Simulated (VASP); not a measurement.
VASP runs on P$_{2}$Pd (atoms displaced from the space group 15 structure) share one base input (PBEsol GGA, plane waves, VASP's PBE PAW potentials (set 64)) and change the settings named in each case.

**KPOINTS**
```
Automatic mesh
0
Gamma
4 4 4
0 0 0
```

### INCAR
```
LMAXMIX  =  4   # l cut-off of mixed one-centre charges
LASPH  =  .TRUE.   # aspherical one-centre terms
ENCUT  =  300   # plane-wave cut-off (eV)
ALGO  =  Normal
NELM  =  100   # most electronic steps
SYSTEM  =  P2Pd
EDIFF  =  1E-6   # SCF stop (eV)
PREC  =  Accurate
ISMEAR  =  -1
LWAVE  =  .FALSE.
LCHARG  =  .FALSE.
LREAL  =  .FALSE.   # projection in real space or not
GGA  =  PS
SIGMA  =  0.01   # width (eV)
ISIF  =  2   # forces and stress, cell fixed
```

**POSCAR**
```
P2Pd
1
    3.4450050000    -2.9287250000     0.0000000000
    3.4450050000     2.9287250000     0.0000000000
   -3.0907670000     0.0000000000     5.0035190000
P Pd
4 2
Direct
  0.0743170000   0.3097710000   0.3545170000
  0.9328880000   0.6941790000   0.6644940000
  0.6780840000   0.9619030000   0.1744160000
  0.2930920000   0.0459020000   0.8382840000
  0.5073290000  -0.0114610000   0.4830180000
  0.0142900000   0.4997070000  -0.0147290000
```

POTCAR, in this order: P Pd (PBE.64 set). Program: vasp_std.

```csv
change,E(σ→0) (eV/atom),pressure (GPa),largest force (eV/Å)
base run,-6.2048,0.63,2.444
"GGA removed, POTCAR P Pd (LDA.64 set)",-6.5700,-2.12,2.371
"GGA_COMPAT = .FALSE., LNONCOLLINEAR = .TRUE., LSORBIT = .TRUE., MAGMOM = 0.0 0.0 0.0 0.0 0.0 0.0 0.0 0.0 0.0 0.0 0.0 0.0 0.0 0.0 0.0 0.0 0.0 0.0, program vasp_ncl",-6.2162,?,?
KPOINTS 3×3×3 Γ-centred mesh,-6.2105,0.62,2.464
```

Complete the blanks.

- GGA_COMPAT = .FALSE., LNONCOLLINEAR = .TRUE., LSORBIT = .TRUE., MAGMOM = 0.0 0.0 0.0 0.0 0.0 0.0 0.0 0.0 0.0 0.0 0.0 0.0 0.0 0.0 0.0 0.0 0.0 0.0, program vasp_ncl, pressure (GPa): 0.64
- GGA_COMPAT = .FALSE., LNONCOLLINEAR = .TRUE., LSORBIT = .TRUE., MAGMOM = 0.0 0.0 0.0 0.0 0.0 0.0 0.0 0.0 0.0 0.0 0.0 0.0 0.0 0.0 0.0 0.0 0.0 0.0, program vasp_ncl, largest force (eV/Å): 2.445

Energies of different potentials or functionals have different zeros.  At 300 eV the pressure can carry a Pulay error.

Left out are runs that ran out of time, are held back, or changed the cell or the kind of run, fixed moments of cells without a moment, rows past the twelfth, gaps on odd meshes, pressures of charged cells and columns that move by less than the noise.

The structure comes from a computed database's P2Pd entry; how it stands against other phases isn't given here. The cell was not relaxed at this level, its atoms were moved at random.
